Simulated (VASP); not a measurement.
An input for Quantum ESPRESSO's pw.x (written as the equivalent of a VASP run, and not itself run):

```
&CONTROL
  calculation = 'vc-relax'
  pseudo_dir = './pseudo'
  outdir = './out'
  tprnfor = .true.
  tstress = .true.
  nstep = 60
  forc_conv_thr = 0.00078
/
&SYSTEM
  ibrav = 0
  nat = 4
  ntyp = 2
  ecutwfc = 96
  occupations = 'smearing'
  smearing = 'methfessel-paxton'
  degauss = 0.00735
  input_dft = 'pbe'
  nspin = 2
  starting_magnetization(1) = 0.36
/
&ELECTRONS
  conv_thr = 7.3e-08
  electron_maxstep = 100
/
&IONS
/
&CELL
/
ATOMIC_SPECIES
  Mn 54.938 Mn.upf
  As 74.922 As.upf
CELL_PARAMETERS angstrom
     1.8211266   -3.1542833    0.0000000
     1.8211266    3.1542833   -0.0000000
     0.0000000    0.0000000    5.4910536
ATOMIC_POSITIONS crystal
  Mn   0.0000000  0.0000000  0.5000000
  Mn   0.0000000  0.0000000  0.0000000
  As   0.3333330  0.6666670  0.2500000
  As   0.6666670  0.3333330  0.7500000
K_POINTS automatic
  9 9 5 0 0 0
```

### Question
Write the VASP files for the same calculation (PBE).

### Answer
Several could match; the one computed here: 
**INCAR**
```
# general
SYSTEM  = MnAs
PREC    = Accurate
ENCUT   = 400
LREAL   = .FALSE.
LASPH   = .TRUE.

# electronic loop
EDIFF   = 1E-6
NELM    = 100
ALGO    = Normal
LMAXMIX = 4

# smearing
ISMEAR  = 1
SIGMA   = 0.1

# functional
GGA     = PE

# spin
ISPIN   = 2
MAGMOM  = 2*3.6 2*0.0

# ions
IBRION  = 2
NSW     = 60
ISIF    = 3
EDIFFG  = -0.02

# output
LWAVE   = .FALSE.
LCHARG  = .FALSE.
LORBIT  = 10
```

File POSCAR:
```
MnAs
1
    1.8211265796    -3.1542832923     0.0000000000
    1.8211265796     3.1542832923    -0.0000000000
    0.0000000000     0.0000000000     5.4910535562
Mn As
2 2
Direct
  0.0000000000   0.0000000000   0.5000000000
  0.0000000000   0.0000000000   0.0000000000
  0.3333330000   0.6666670000   0.2500000000
  0.6666670000   0.3333330000   0.7500000000
```

### KPOINTS
```
Automatic mesh
0
Gamma
9 9 5
0 0 0
```

POTCAR, in this order: Mn_pv As (PBE.64 set). Program: vasp_std.

What does not carry over: the potentials are each code's own (VASP's PAW set, PseudoDojo norm-conserving files in pw.x), so ENCUT and ecutwfc are chosen apart and not converted; conv_thr bounds pw.x's estimated SCF error, while EDIFF bounds the energy change between steps; starting_magnetization is a fraction of the valence charge and MAGMOM a moment in μB, so they match only roughly; forc_conv_thr acts on force components and is met together with etot_conv_thr.

The compound is MnAs in the NiAs type structure. This run relaxes it. Symmetry was kept, so distortions that lower it aren't found. The start is the result of an earlier pass.
